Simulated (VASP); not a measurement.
OSZICAR of a VASP run on Pt₁₆O:

**OSZICAR**
```
       N       E                     dE             d eps       ncg     rms          rms(c)
DAV:   1    -0.965029280454E+02   -0.96503E+02   -0.96794E-03  2313   0.453E-01    0.709E-01
DAV:   2    -0.971755915805E+02   -0.67266E+00   -0.18094E+00  2619   0.552E+00    0.892E+00
DAV:   3    -0.964907551956E+02    0.68484E+00   -0.13958E+00  2717   0.506E+00    0.500E-01
DAV:   4    -0.964984465204E+02   -0.76913E-02   -0.18691E-02  1949   0.490E-01    0.179E-01
DAV:   5    -0.964987887337E+02   -0.34221E-03   -0.13368E-03  2057   0.148E-01    0.132E-01
DAV:   6    -0.964986781966E+02    0.11054E-03   -0.39974E-04  2094   0.973E-02    0.602E-02
DAV:   7    -0.964986653103E+02    0.12886E-04   -0.68353E-05  2105   0.370E-02    0.245E-02
DAV:   8    -0.964986675589E+02   -0.22486E-05   -0.22730E-05  2009   0.212E-02    0.176E-02
DAV:   9    -0.964986677616E+02   -0.20263E-06   -0.74437E-06  1673   0.146E-02
   1 F= -.96498668E+02 E0= -.96497654E+02  d E =-.303986E-02
```

Q: Which electronic solver shows in the log?

A: It is blocked Davidson (ALGO = Normal, or the opening steps of other solvers). The INCAR had ALGO = Normal.

Q: Can the final energy be trusted as converged?

A: Self-consistency was reached. It stopped with EDIFF = 1E-6, NELM = 100 (PBE GGA, plane waves, VASP's PBE PAW potentials (set 64)). This was a single-point run at fixed geometry, so no relaxation was attempted; forces of up to 0.075 eV/Å remain on the atoms, and the energy is not that of a fully relaxed structure.

The cell is a thin slab with vacuum, built from Pt (fcc): (100) face, O adsorbed.
